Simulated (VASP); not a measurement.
Output of a VASP run:

**OSZICAR**
```
       N       E                     dE             d eps       ncg     rms          rms(c)
DAV:   1     0.230794570633E+03    0.23079E+03   -0.16760E+04  2068   0.185E+03
DAV:   2     0.812576425668E+01   -0.22267E+03   -0.21687E+03  2158   0.365E+02
DAV:   3    -0.139048583508E+02   -0.22031E+02   -0.21942E+02  2512   0.117E+02
DAV:   4    -0.144303993493E+02   -0.52554E+00   -0.52492E+00  2386   0.186E+01
DAV:   5    -0.144399343843E+02   -0.95350E-02   -0.95338E-02  2530   0.249E+00    0.990E+00
DAV:   6    -0.135388830129E+02    0.90105E+00   -0.20855E+00  3208   0.440E+01    0.768E+00
DAV:   7    -0.135736432320E+02   -0.34760E-01   -0.20139E+00  2254   0.825E+00    0.334E+00
DAV:   8    -0.135550471372E+02    0.18596E-01   -0.13068E-01  2762   0.514E+00    0.113E+00
DAV:   9    -0.135558077375E+02   -0.76060E-03   -0.20889E-02  2754   0.284E+00    0.287E-01
DAV:  10    -0.135559917305E+02   -0.18399E-03   -0.16575E-03  2578   0.581E-01    0.182E-01
DAV:  11    -0.135561779246E+02   -0.18619E-03   -0.19425E-04  2438   0.268E-01    0.529E-02
DAV:  12    -0.135562407689E+02   -0.62844E-04   -0.11486E-04  2236   0.256E-01    0.268E-02
DAV:  13    -0.135562420256E+02   -0.12567E-05   -0.14002E-05  2572   0.467E-02    0.151E-02
DAV:  14    -0.135562435804E+02   -0.15548E-05   -0.24105E-06  2278   0.192E-02    0.110E-02
DAV:  15    -0.135562438261E+02   -0.24565E-06   -0.55613E-07  2440   0.568E-03    0.190E-03
DAV:  16    -0.135562438728E+02   -0.46718E-07   -0.10573E-07  1602   0.963E-03
   1 F= -.13556244E+02 E0= -.13556244E+02  d E =-.515071E-13
```

File OUTCAR:
```
------------------------ aborting loop because EDIFF is reached ----------------------------------------
  FORCE on cell =-STRESS in cart. coord.  units (eV):
  Direction    XX          YY          ZZ          XY          YZ          ZX
  --------------------------------------------------------------------------------------
  Total       -0.4844568      1.7776076      0.2372395      0.0000000     -0.9653915      0.0000000
  in kB       -9.6241838     35.3138210      4.7129829      0.0000000    -19.1783957      0.0000000
  external PRESSURE =      10.1342067 kB  Pullay stress =       0.0000000 kB
  volume of cell :       80.65
      direct lattice vectors                 reciprocal lattice vectors
     1.922492660 -3.329854921  0.000000000     0.260079016 -0.150156692  0.000000000
     1.922492660  3.329854921  0.000000000     0.260079016  0.150156692  0.000000000
     0.000000000  0.000000000  6.299147320     0.000000000  0.000000000  0.158751645
 POSITION                                       TOTAL-FORCE (eV/Angst)
 -----------------------------------------------------------------------------------
      1.92249     -0.90995      3.15032         0.000000     -1.498224      0.313560
      1.92249      1.10995      0.00074         0.000000     -0.033911      0.009360
      1.92249     -1.10995      5.51101         0.000000      0.055048     -0.049758
      1.92249      1.10995      2.36144         0.000000      1.477087     -0.273162
 -----------------------------------------------------------------------------------
    total drift:                               -0.000000     -0.000170      0.000045
  FREE ENERGIE OF THE ION-ELECTRON SYSTEM (eV)
  ---------------------------------------------------
  free  energy   TOTEN  =       -13.5562438728 eV

  energy  without entropy=      -13.5562438728  energy(sigma->0) =      -13.55624387
```
(Selected blocks of OUTCAR.)

File POSCAR:
```
ZnS
1
    1.9224926603    -3.3298549215     0.0000000000
    1.9224926603     3.3298549215     0.0000000000
    0.0000000000     0.0000000000     6.2991473197
Zn S
2 2
Direct
  0.6366356616   0.3633643384   0.5001177716
  0.3333330000   0.6666670000   0.0001177716
  0.6666670000   0.3333330000   0.8748822284
  0.3333330000   0.6666670000   0.3748822284
```

Write an INCAR and KPOINTS that could have produced this output.

One answer among several that fit: the input of the run itself, PBE GGA, plane waves, VASP's PBE PAW potentials (set 64).

File KPOINTS:
```
Automatic
0
Gamma
6 6 4
0 0 0
```

INCAR:
```
LCHARG = .False.
LASPH = .True.
LWAVE = .False.
ALGO = Normal   # blocked Davidson
LREAL = .False.   # projection in real space or not
SIGMA = 0.05
GGA = PE   # PBE
EDIFF = 1E-7   # SCF stop (eV)
ENCUT = 480   # plane-wave cut-off (eV)
NELM = 100   # most electronic steps
ISMEAR = 0   # Gaussian
PREC = Accurate
LMAXMIX = 4   # l cut-off of mixed one-centre charges
ISIF = 2
SYSTEM = ZnS
```

POTCAR, in this order: Zn S (PBE.64 set). Program: vasp_std.

The compound is ZnS in the wurtzite structure, the high-temperature form. This cell was strained or had an atom moved on purpose.
